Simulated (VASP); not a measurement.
# AlCl (Fm-3m) in VASP: settings compared, part 2 of 2

VASP 6.6.1. Earlier steps stand in the parts before.

### 3 Single point, HSE(alpha, omega)

POSCAR reads:

```
AlCl
1.0
    0.0000000000      2.8486347600      2.8486347600
    2.8486347600      0.0000000000      2.8486347600
    2.8486347600      2.8486347600      0.0000000000
Al Cl
1 1
Direct
    0.5000000000      0.5000000000      0.5000000000
    0.0000000000      0.0000000000      0.0000000000
```

INCAR.step1 reads:

```
SYSTEM = AlCl
  PREC = Accurate
  ENCUT = 520
  EDIFF = 1E-5
  ISMEAR = -5
  SIGMA = 0.02
  LREAL = .FALSE.
  LASPH = .TRUE.
  NELM = 100
  ALGO = Normal
  ISIF = 2
  LWAVE = .TRUE.
  LCHARG = .FALSE.
  NBANDS = 12
  NELECT = 11.0
  GGA = PE
```

INCAR.step2 reads:

```
SYSTEM = AlCl
  PREC = Accurate
  ENCUT = 520
  EDIFF = 1E-6
  ISMEAR = -5
  SIGMA = 0.02
  LREAL = .FALSE.
  LASPH = .TRUE.
  NELM = 100
  ALGO = Normal
  ISIF = 2
  LWAVE = .FALSE.
  LCHARG = .FALSE.
  GGA = PE
  LHFCALC = .TRUE.
  HFSCREEN = 0.2
  AEXX = 0.05
  PRECFOCK = Fast
  NBANDS = 12
  NELECT = 11.0
  ISTART = 1
```

KPOINTS reads:

```
Automatic mesh
0
G
  4 4 4
  0 0 0
```

Potentials or basis: VASP PAW PBE potentials, release 64 (Al, Cl).

Launch:

```console
> cat potpaw_PBE.64/Al/POTCAR potpaw_PBE.64/Cl/POTCAR > POTCAR
> cp INCAR.step1 INCAR
> mpirun -np 1 vasp_std > vasp.out
> cp INCAR.step2 INCAR
> mpirun -np 1 vasp_std > vasp.out
```

It took 39 s on 1 thread of Intel Xeon Platinum 8559C (Emerald Rapids), shared host; peak memory 0.25 GiB.

The run converged, but some of its settings lie outside the range that counts as converged, so its numbers aren't taken as properties of the crystal.

Results:

| Item | Value |
| --- | --- |
| Free energy | -0.0228 eV |
| Band gap on the k mesh | none (metal or under the smearing width) |

Caveat: the k mesh is coarse (spacing up to 0.48 Å⁻¹), so the values aren't converged, least of all with exact exchange; the cell is charged against a uniform background, so pressure and absolute levels hang on convention; the pressure on the cell as given is tens of GPa; the PAW data sets were made with another functional, which shifts forces and pressure a little; an odd number of electrons without spin polarisation forces a metal; a magnetic or distorted state may lie lower; tetrahedron occupations give inexact forces and stress in metals.

### 4 Relaxation of cell and atoms, PBE

INCAR reads:

```
SYSTEM = AlCl
  PREC = Accurate
  ENCUT = 600
  EDIFF = 1E-7
  ISMEAR = -1
  SIGMA = 0.05
  LREAL = .False.
  LASPH = .True.
  NELM = 80
  ALGO = Fast
  ISIF = 3
  LWAVE = .False.
  LCHARG = .False.
  GGA = PE
  IBRION = 2
  NSW = 60
  EDIFFG = -0.02
```

KPOINTS reads:

```
regular mesh
0
Gamma
  8 8 8
  0 0 0
```

POSCAR is that of step 3.

Potentials or basis: VASP PAW PBE potentials, release 64 (Al, Cl).

Launch:

```console
> cat potpaw_PBE.64/Al/POTCAR potpaw_PBE.64/Cl/POTCAR > POTCAR
> mpirun -np 1 vasp_std > vasp.out
```

OUTCAR:

```text
SYSTEM = AlCl
   PREC = Accurate
   ENCUT = 600
   EDIFF = 1E-7
   ISMEAR = -1
   LREAL = .False.
   LASPH = .True.
   NELM = 80
   ISIF = 3
   GGA = PE
   IBRION = 2
   NSW = 60
   EDIFFG = -0.02

 ion  position               nearest neighbor table
   1  0.500  0.500  0.500-   2 2.85   2 2.85   2 2.85   2 2.85   2 2.85   2 2.85
   2  0.000  0.000  0.000-   1 2.85   1 2.85   1 2.85   1 2.85   1 2.85   1 2.85

  LATTYP: Found a face centered cubic cell.
 ALAT       =     5.6972695200

  Lattice vectors:

 A1 = (   0.0000000000,   2.8486347600,   2.8486347600)
 A2 = (   2.8486347600,   0.0000000000,   2.8486347600)
 A3 = (   2.8486347600,   2.8486347600,   0.0000000000)

Analysis of symmetry for initial positions (statically):
=====================================================================
 Subroutine PRICEL returns:
 Original cell was already a primitive cell.

[... 301 lines left out ...]
      1     -12.9779      2.00000
      2      -0.8736      2.00000
      3      -0.7831      2.00000
      4      -0.7831      2.00000
      5      -0.7831      2.00000
      6       7.8230      0.00000
      7       7.8230      0.00000
      8       7.8230      0.00000
      9       9.0030      0.00000
[... 265 lines left out ...]
 k-point    24 :      -0.3750    0.2500    0.1250
  band No.  band energies     occupation
      1     -12.7334      2.00000
      2      -2.9193      2.00000
      3      -1.4629      2.00000
      4      -1.1176      2.00000
      5       1.9696      2.00000
      6       4.4516      0.00000
      7       6.0762      0.00000
      8       6.1595      0.00000
      9      10.3741      0.00000

 [... further k-points ...]

------------------------ aborting loop because EDIFF is reached ----------------------------------------

  FORCE on cell =-STRESS in cart. coord.  units (eV):
  Direction    XX          YY          ZZ          XY          YZ          ZX
  --------------------------------------------------------------------------------------
  -------------------------------------------------------------------------------------
  Total       -0.0083124     -0.0083124     -0.0083124      0.0000000      0.0000000      0.0000000
  in kB       -0.2354078     -0.2354078     -0.2354078      0.0000000      0.0000000      0.0000000
  external PRESSURE =      -0.2354078 kB  Pullay stress =       0.0000000 kB
[... 17 lines left out ...]
  FREE ENERGIE OF THE ION-ELECTRON SYSTEM (eV)
  ---------------------------------------------------
  free  energy   TOTEN  =        -6.0834811374 eV

  energy  without entropy=       -6.0834587233  energy(sigma->0) =       -6.08346993

 reached required accuracy - stopping structural energy minimisation
```

CONTCAR:

```text
AlCl
   1.00000000000000
     0.0000000000000000    3.0469274915921871    3.0469274915921871
     3.0469274915921871   -0.0000000000000000    3.0469274915921871
     3.0469274915921871    3.0469274915921871    0.0000000000000000
  Al              Cl
     1     1
Direct
     0.5000000000000000    0.5000000000000000    0.5000000000000000
     1.0000000000000000    1.0000000000000000    1.0000000000000000

  0.00000000E+00  0.00000000E+00  0.00000000E+00
  0.00000000E+00  0.00000000E+00  0.00000000E+00
```

It took 40 s on 1 thread of Intel Xeon Platinum 8488C (Sapphire Rapids), shared host; peak memory 0.17 GiB.

Results:

```
Free energy                            : -6.0835 eV
Relaxed volume                         : 28.29 Å³/atom
Relaxed cell                           : a = 4.309 Å, b = 4.309 Å, c = 4.309 Å, α = 60.00°, β = 60.00°, γ = 60.00°
Space group after relaxing (to 0.05 Å) : Fm-3m (No. 225)
Energy gained by relaxing              : 79.0 meV/atom
Ionic steps                            : 4
Pressure after relaxing                : 0.0 GPa
Band gap on the k mesh                 : 0.62 eV, direct
```

Step by step:
```csv
step,energy change (eV),largest force (eV/Å),pressure (GPa),volume (Å³)
1,0.0000,0.0000,5.73,46.23
2,-0.1316,0.0000,1.99,51.98
3,-0.1577,0.0000,0.26,55.92
4,-0.1581,0.0000,-0.02,56.57
```

Final structure:
```
Al Cl
1.0
     0.00000    3.04693    3.04693
     3.04693    0.00000    3.04693
     3.04693    3.04693    0.00000
Al Cl
1 1
Cartesian
  3.0469 3.0469 3.0469
  6.0939 6.0939 6.0939
```

Levels at points of the mesh, in eV from the valence-band top:
| k point | band 1 | band 2 | band 3 | band 4 | band 5 | band 6 | band 7 | band 8 | band 9 |
| --- | --- | --- | --- | --- | --- | --- | --- | --- | --- |
| (0.00, 0.00, 0.00) | -15.86 | -3.76 | -3.67 | -3.67 | -3.67 | 4.94 | 4.94 | 4.94 | 6.12 |
| (0.50, 0.00, 0.00) | -15.65 | -6.16 | -3.77 | -3.77 | 0.00 | 0.62 | 2.76 | 2.76 | 7.33 |
| (0.50, 0.50, 0.00) | -15.59 | -5.24 | -4.27 | -4.27 | -3.00 | 3.67 | 3.67 | 4.57 | 4.57 |

Caveat: the volume moved by over 15 % at a fixed basis, so the end points are rough.
